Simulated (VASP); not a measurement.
VASP runs on CoO (space group Fm-3m) share one base input (PBE GGA, plane waves, VASP's PBE PAW potentials (set 64)) and change the settings named in each case.

INCAR:
```
# general
SYSTEM  = CoO
PREC    = Accurate
ENCUT   = 400
LREAL   = .FALSE.
LASPH   = .TRUE.

# electronic loop
EDIFF   = 1E-6
NELM    = 100
ALGO    = Normal
LMAXMIX = 4

# smearing
ISMEAR  = 0
SIGMA   = 0.02

# functional
GGA     = PE

# spin
ISPIN   = 2
MAGMOM  = 3.0 -3.0 0.0 0.0

# ions
ISIF    = 2

# output
LWAVE   = .FALSE.
LCHARG  = .FALSE.
LORBIT  = 11
```

**POSCAR**
```
CoO
1
    4.3507380000     2.1753690000     2.1753690000
    2.1753690000     4.3507380000     2.1753690000
    2.1753690000     2.1753690000     4.3507380000
Co O
2 2
Direct
  0.0000000000   0.0000000000   0.0000000000
  0.5000000000   0.5000000000   0.5000000000
  0.2500000000   0.2500000000   0.2500000000
  0.7500000000   0.7500000000   0.7500000000
```

### KPOINTS
```
Automatic mesh
0
Gamma
10 10 10
0 0 0
```

POTCAR, in this order: Co O (PBE.64 set). Program: vasp_std.

| change | E(σ→0) (eV/atom) | pressure (GPa) | −TS (eV) |
|---|---|---|---|
| base run | -6.5737 | -17.05 | -0.0002 |
| EDIFF = 1E-09, ENCUT = 560, KPOINTS 14×14×14 Γ-centred mesh | -6.5666 | -11.85 | -0.0004 |
| EDIFF = 1E-04, ENCUT = 320, KPOINTS 6×6×6 Γ-centred mesh shifted by (0.5, 0.5, 0.5) | -6.6198 | -37.55 | -0.0005 |
| KPOINTS 4×4×4 Γ-centred mesh | -6.5712 | -17.48 | -0.0012 |
| EDIFF = 1E-03, ENCUT = 240, KPOINTS 6×6×6 Γ-centred mesh | -6.7012 | -114.69 | -0.0004 |
| EDIFF = 1E-03, ENCUT = 280, ISMEAR = -1, SIGMA = 0.2, KPOINTS 8×8×8 Γ-centred mesh | -6.6352 | -64.17 | -0.6474 |
| ENCUT = 240, GGA removed, ISPIN removed, the spin start removed, SIGMA = 0.5, KPOINTS 1×1×1 Γ-centred mesh shifted by (0.5, 0.5, 0.5), POTCAR Co O (LDA.64 set) | -6.1233 | -143.40 | -1.0358 |
 Energies of different potentials or functionals have different zeros.  At 400 eV the pressure carries a Pulay error of several GPa, and in the PBE rows at 240 to 320 eV most of the pressure is this error, not a property of the crystal.

Left out are runs that ran out of time, are held back, or changed the cell or the kind of run, fixed moments of cells without a moment, rows past the twelfth, gaps on odd meshes, pressures of charged cells and columns that move by less than the noise.

The structure is a typed CoO crystal. The cell was not relaxed at this level, its lattice was scaled by up to 2.5 %.
